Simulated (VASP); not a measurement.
Write the native input for VASP 6.6.1 that does the following.

* Task: relaxation of the atoms
* Functional: optB86b-vdW
* Potentials or basis: VASP PAW PBE potentials, release 64 (Cu, N, B)
* Cutoff: 450 eV
* k mesh: 14 × 14 × 1
* Occupations: gaussian, width 0.1 eV
* Spin: no spin polarisation
* Further INCAR settings: ALGO = Normal; EDIFF = 1e-06; IBRION = 2; EDIFFG = -0.01; NSW = 60

The structure of Cu5BN lies in POSCAR:

```
Cu5BN
1.0
    2.5040000000      0.0000000000      0.0000000000
    1.2520000000      2.1685276111      0.0000000000
    0.0000000000      0.0000000000     30.0000000000
Cu N B
5 1 1
Direct
    0.6666666667      0.6666666667      0.1333333333
    0.3333333333      0.3333333333      0.2029040408
    0.0000000000      0.0000000000      0.2724747482
    0.6666666667      0.6666666667      0.3420454556
    0.3333333333      0.3333333333      0.4116161631
    0.3333333333      0.3333333333      0.5182828297
    0.0000000000      0.0000000000      0.5182828297
```

The input as run:

INCAR

```
SYSTEM = Cu5BN
PREC = Accurate ; ENCUT = 450
EDIFF = 1E-6 ; ISMEAR = 0
SIGMA = 0.1 ; LREAL = .False.
LASPH = .True. ; NELM = 80
ALGO = Normal ; ISIF = 2
LWAVE = .False. ; LCHARG = .False.
GGA = MK ; LUSE_VDW = .True.
AGGAC = 0.0 ; PARAM1 = 0.1234
PARAM2 = 1.0 ; IBRION = 2
NSW = 60 ; EDIFFG = -0.01
```

KPOINTS

```
Automatic mesh
0
Gamma
  14 14 1
  0 0 0
```

Potentials or basis: VASP PAW PBE potentials, release 64 (Cu, N, B).

Run with:

```sh
$ cat potpaw_PBE.64/Cu/POTCAR potpaw_PBE.64/N/POTCAR potpaw_PBE.64/B/POTCAR > POTCAR
$ mpirun -np 1 vasp_std > vasp.out
```

It gave:

- Energy gained by relaxing: 0.0 meV/atom
- Ionic steps: 3
- Largest force after relaxing: 0.007 eV/Å
- Band gap on the k mesh: none (metal or under the smearing width)

Caveat: the PAW data sets were made with another functional, which shifts forces and pressure a little; the run has no spin polarisation.

Run time: 13 min on 1 thread of Intel(R) Xeon(R) Platinum 8259CL CPU @ 2.50GHz (Skylake/Cascade Lake), on a shared host, peak memory 0.66 GiB.
